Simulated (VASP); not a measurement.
Method: PBE GGA with D3 dispersion (Becke-Johnson damping), VASP's PBE PAW potentials (set 64) (plane waves; VASP).

Input for VASP

**INCAR**
```
! general
SYSTEM =WS2 on Ir
PREC   =Normal
ENCUT  =350   ! plane-wave cut-off (eV)
LREAL  =Auto   ! projection in real space or not
LASPH  =.TRUE.   ! aspherical one-centre terms
SYMPREC=1E-4

! electronic loop
EDIFF  =1E-6   ! SCF stop (eV)
NELM   =100
NELMIN =4
ALGO   =Normal   ! blocked Davidson
LMAXMIX=6   ! l cut-off of mixed one-centre charges

! smearing
ISMEAR =1
SIGMA  =0.1

! functional
GGA    =PE
IVDW   =12

! output
LWAVE  =.FALSE.
LCHARG =.FALSE.
LORBIT =11   ! lm-projected
LVHAR  =.TRUE.

! other
LDIPOL =.TRUE.
IDIPOL =3
DIPOL  =0.5 0.5 0.5
```

### KPOINTS
```
Automatic mesh
0
G
 5 5 1
```

POSCAR:
```
WS2 on Ir
1.0
  5.4559600000   0.0000000000   0.0000000000
 -2.7279800000   4.7250000000   0.0000000000
  0.0000000000   0.0000000000  27.7049950000
Ir W S
16 3 6
Cartesian
  0.0038074493   0.0046509101   7.7755996929
  1.3570870861   0.7848435754   9.9668606310
  0.0000027280   1.5749984250  12.1557503041
 -2.6656576006   4.7219929949  14.3646357387
  4.0940940816   2.3568771971   7.7755996929
  0.0057492604   3.1453548380   9.9668606310
 -1.3552003879   3.9087259798  12.1398918929
  4.0582046575   2.3100307211  14.3646357387
  2.7279800000   0.0000000000   7.8012256109
  4.0931154703   0.7948063111   9.9668606310
  2.6986716176   1.5817749827  12.1398918929
  2.7279800000   0.0000000000  14.2813290961
  1.3580584691   2.3634718928   7.7755996929
  2.7279772720   3.1500015750   9.9499130644
  1.3845169542   3.9594943126  12.1398918929
  1.3354329431   2.4179762841  14.3646357387
  1.8201069558   1.5702539079  18.2164399993
  4.5417962858   0.0011141720  18.2164399993
 -0.9059432416   3.1536319201  18.2164399993
  0.9148339906   3.1403517496  19.8003632685
  0.9266116746   3.1234261036  16.6270835865
  3.6429086346   1.5845936077  19.8003632685
  3.6516778319   1.6032562043  16.6270835865
  0.8982173748   0.0000546427  19.8003632685
 -1.8503095065   4.7233176921  16.6270835865
```

POTCAR, in this order: Ir W S (PBE.64 set). Program: vasp_std. Read from the step before: WAVECAR.

The resulting files:

File OUTCAR:
```
 ion  position               nearest neighbor table
   1  0.001  0.001  0.281-  14 2.69   2 2.69  10 2.70   5 2.72  13 2.72   9 2.72   9 2.73  13 2.74
                             5 2.74
   2  0.332  0.166  0.360-  11 2.68   9 2.68   1 2.69   3 2.69   7 2.70  13 2.70  10 2.72   6 2.72
                            14 2.72  14 2.73  10 2.74   6 2.74
   3  0.167  0.333  0.439-   2 2.69   6 2.69  10 2.69  11 2.70   7 2.70  15 2.70   4 2.72  16 2.72
                             8 2.72  11 2.76  15 2.76   7 2.76
   4  0.011  0.999  0.518-  25 2.40  12 2.67   7 2.71   3 2.72  16 2.72   8 2.72   8 2.74  16 2.74
                            15 2.74  12 2.79
   5  1.000  0.499  0.281-  14 2.69  10 2.69   6 2.70  13 2.72   1 2.72   9 2.72   9 2.73  13 2.74
                             1 2.74
   6  0.334  0.666  0.360-   7 2.68   9 2.68  13 2.69   3 2.69  15 2.70   5 2.70  10 2.72   2 2.72
                            14 2.72  14 2.73   2 2.74  10 2.74
   7  0.165  0.827  0.438-  12 2.66   6 2.68  14 2.69   3 2.70   2 2.70   4 2.71  15 2.72  11 2.72
                             8 2.74  15 2.74  11 2.74   3 2.76
   8  0.988  0.489  0.518-  23 2.40  12 2.67  11 2.71   3 2.72  16 2.72   4 2.72  16 2.74   4 2.74
                             7 2.74  12 2.79
   9  0.500  0.000  0.282-   6 2.68  10 2.68   2 2.68   1 2.72   5 2.72  13 2.72   1 2.73  13 2.73
                             5 2.73
  10  0.834  0.168  0.360-  15 2.68   9 2.68   5 2.69   3 2.69  11 2.70   1 2.70   2 2.72   6 2.72
                            14 2.72  14 2.73   2 2.74   6 2.74
  11  0.662  0.335  0.438-  12 2.66   2 2.68  14 2.69   3 2.70  10 2.70   8 2.71   7 2.72  15 2.72
                            16 2.74  15 2.74   7 2.74   3 2.76
  12  0.500  0.000  0.515-  11 2.66   7 2.66  15 2.66   4 2.67  16 2.67   8 2.67   4 2.79   8 2.79
                            16 2.79  25 2.99  21 2.99  23 2.99
  13  0.499  0.500  0.281-  14 2.69   6 2.69   2 2.70   5 2.72   1 2.72   9 2.72   9 2.73   5 2.74
                             1 2.74
  14  0.833  0.667  0.359-  13 2.69   1 2.69   5 2.69  15 2.69  11 2.69   7 2.69   6 2.72   2 2.72
                            10 2.72   6 2.73  10 2.73   2 2.73
  15  0.673  0.838  0.438-  12 2.66  10 2.68  14 2.69   3 2.70   6 2.70  16 2.71   7 2.72  11 2.72
                             4 2.74   7 2.74  11 2.74   3 2.76
  16  0.501  0.512  0.518-  21 2.40  12 2.67  15 2.71   3 2.72   8 2.72   4 2.72   8 2.74   4 2.74
                            11 2.74  12 2.79
  17  0.500  0.332  0.658-  21 2.40  20 2.41  24 2.41  22 2.41  23 2.43  25 2.43  18 3.14  19 3.14
                            18 3.15  19 3.15  19 3.16  18 3.16
  18  0.833  0.000  0.658-  25 2.40  24 2.41  22 2.41  20 2.41  21 2.43  23 2.43  17 3.14  19 3.14
                            17 3.15  19 3.15  19 3.16  17 3.16
  19  0.168  0.667  0.658-  23 2.40  22 2.41  20 2.41  24 2.41  25 2.43  21 2.43  18 3.14  17 3.14
                            17 3.15  18 3.15  18 3.16  17 3.16
  20  0.500  0.665  0.715-  17 2.41  19 2.41  18 2.41
  21  0.500  0.661  0.600-  17 2.40  16 2.40  18 2.43  19 2.43  12 2.99
  22  0.835  0.335  0.715-  19 2.41  18 2.41  17 2.41
  23  0.839  0.339  0.600-  19 2.40   8 2.40  17 2.43  18 2.43  12 2.99
  24  0.165  0.000  0.715-  18 2.41  17 2.41  19 2.41
  25  0.161  1.000  0.600-  18 2.40   4 2.40  19 2.43  17 2.43  12 2.99
  LATTYP: Found a hexagonal cell.
 ALAT       =     5.4559600000
 C/A-ratio  =     5.0779322062
 Subroutine PRICEL returns:
 Original cell was already a primitive cell.
 Subroutine GETGRP returns: Found  3 space group operations
The static configuration has the point symmetry C_1 .
 The point group associated with its full space group is C_3 .
The dynamic configuration has the point symmetry C_1 .
 Subroutine INISYM returns: Found  3 space group operations
 Subroutine IBZKPT returns following result:
 Found      5 irreducible k-points:

 Following reciprocal coordinates:
            Coordinates               Weight
  0.000000  0.000000  0.000000      1.000000
  0.200000 -0.000000  0.000000      6.000000
  0.400000 -0.000000  0.000000      6.000000
  0.200000  0.200000  0.000000      6.000000
  0.400000  0.200000  0.000000      6.000000
   k-points           NKPTS =      5   k-points in BZ     NKDIM =      5   number of bands    NBANDS=    118
   number of dos      NEDOS =    301   number of ions     NIONS =     25
   total plane-waves  NPLWV = 100352
   dimension x,y,z NGX =    28 NGY =   28 NGZ =  128
   dimension x,y,z NGXF=    56 NGYF=   56 NGZF=  256
   ions per type =              16   3   6
   PREC   = normal    normal or accurate (medium, high low for compatibility)
   ISTART =      1    job   : 0-new  1-cont  2-samecut
   ICHARG =      0    charge: 1-file 2-atom 10-const
   ISPIN  =      1    spin polarized calculation?
...
```

### OSZICAR
```
       N       E                     dE             d eps       ncg     rms          rms(c)
DAV:   1    -0.205641699479E+03   -0.20564E+03   -0.65124E-04  2168   0.168E-01    0.113E-01
DAV:   2    -0.205674358982E+03   -0.32660E-01   -0.82013E-02  2304   0.167E+00    0.163E+00
DAV:   3    -0.205641833348E+03    0.32526E-01   -0.65405E-02  2312   0.143E+00    0.173E-01
DAV:   4    -0.205641414242E+03    0.41911E-03   -0.18472E-03  2280   0.233E-01    0.271E-02
DAV:   5    -0.205641431881E+03   -0.17638E-04   -0.22615E-04  1832   0.624E-02    0.307E-02
DAV:   6    -0.205641426835E+03    0.50459E-05   -0.58288E-05  1488   0.458E-02    0.110E-02
DAV:   7    -0.205641426264E+03    0.57079E-06   -0.48217E-06  1304   0.129E-02
   1 F= -.21922704E+03 E0= -.21922874E+03  d E =0.509181E-02
```

**OUTCAR**
```
------------------------ aborting loop because EDIFF is reached ----------------------------------------
 Edisp (eV)  -13.58562
  FORCE on cell =-STRESS in cart. coord.  units (eV):
  Direction    XX          YY          ZZ          XY          YZ          ZX
  --------------------------------------------------------------------------------------
  Total     -12.64863   -12.64863     2.18385     0.00000     0.00000    -0.00000
  in kB     -28.37417   -28.37417     4.89894     0.00000     0.00000    -0.00000
  external pressure =      -17.28 kB  Pullay stress =        0.00 kB
  volume of cell :      714.22
      direct lattice vectors                 reciprocal lattice vectors
     5.455960000  0.000000000  0.000000000     0.183285801  0.105820106  0.000000000
    -2.727980000  4.725000000  0.000000000     0.000000000  0.211640212  0.000000000
     0.000000000  0.000000000 27.704995000     0.000000000  0.000000000  0.036094574
 POSITION                                       TOTAL-FORCE (eV/Angst)
 -----------------------------------------------------------------------------------
      0.00381      0.00465      7.77560         0.015523     -0.029252      0.023329
      1.35709      0.78484      9.96686         0.018905     -0.039656     -0.097546
      0.00000      1.57500     12.15575         0.000000     -0.000000     -0.056853
     -2.66566      4.72199     14.36464         0.105593      0.026406     -0.016073
      4.09409      2.35688      7.77560        -0.033094      0.001182      0.023329
      0.00575      3.14535      9.96686         0.024891      0.036200     -0.097546
     -1.35520      3.90873     12.13989         0.036050     -0.059205      0.011841
      4.05820      2.31003     14.36464        -0.029928     -0.104649     -0.016073
      2.72798      0.00000      7.80123         0.000000     -0.000000     -0.179821
      4.09312      0.79481      9.96686        -0.043795      0.003456     -0.097546
      2.69867      1.58177     12.13989        -0.069298     -0.001618      0.011841
      2.72798      0.00000     14.28133         0.000000     -0.000000      0.013258
      1.35806      2.36347      7.77560         0.017571      0.028069      0.023329
      2.72798      3.15000      9.94991         0.000000     -0.000000      0.054062
      1.38452      3.95949     12.13989         0.033248      0.060823      0.011841
      1.33543      2.41798     14.36464        -0.075665      0.078243     -0.016073
      1.82011      1.57025     18.21644         0.024356     -0.039589      0.252097
      4.54180      0.00111     18.21644        -0.046463     -0.001299      0.252097
     -0.90594      3.15363     18.21644         0.022107      0.040887      0.252097
      0.91483      3.14035     19.80036        -0.030672      0.048570     -0.121575
      0.92661      3.12343     16.62708         0.002455     -0.022153      0.004380
      3.64291      1.58459     19.80036        -0.026727     -0.050848     -0.121575
      3.65168      1.60326     16.62708         0.017957      0.013203      0.004380
      0.89822      0.00005     19.80036         0.057399      0.002277     -0.121575
     -1.85031      4.72332     16.62708        -0.020412      0.008950      0.004380
 -----------------------------------------------------------------------------------
    total drift:                                0.000010      0.000014      0.025696
  FREE ENERGIE OF THE ION-ELECTRON SYSTEM (eV)
  ---------------------------------------------------
  free  energy   TOTEN  =      -219.2270441057 eV

  energy  without entropy=     -219.2321359111  energy(sigma->0) =     -219.22874137

 total charge

# of ion       s       p       d       tot
------------------------------------------
    1        0.665   0.572   6.916   8.153
    2        0.672   0.745   6.962   8.379
    3        0.672   0.738   6.964   8.374
    4        0.653   0.656   7.017   8.326
    5        0.665   0.572   6.916   8.153
    6        0.672   0.745   6.962   8.379
    7        0.674   0.744   6.962   8.380
    8        0.653   0.656   7.017   8.326
    9        0.667   0.578   6.918   8.163
   10        0.672   0.745   6.962   8.379
   11        0.674   0.744   6.962   8.380
   12        0.658   0.601   7.040   8.299
   13        0.665   0.572   6.916   8.153
   14        0.673   0.745   6.961   8.379
   15        0.674   0.744   6.962   8.380
   16        0.653   0.656   7.017   8.326
   17        0.561   0.701   4.295   5.557
   18        0.561   0.701   4.295   5.557
   19        0.561   0.701   4.295   5.557
   20        1.360   2.354   0.000   3.714
   21        1.344   2.347   0.000   3.690
   22        1.360   2.354   0.000   3.714
   23        1.344   2.347   0.000   3.690
   24        1.360   2.354   0.000   3.714
   25        1.344   2.347   0.000   3.690
--------------------------------------------------
tot         20.458  27.018 124.338 171.813
```
(Selected blocks of OUTCAR.)

This is a single static run, and its electronic loop converged. The geometry is not fully relaxed: forces of up to 0.26 eV/Å remain.

The cell is a stack of two materials, WS2 and an Ir slab, on one in-plane lattice, so the slab is strained.
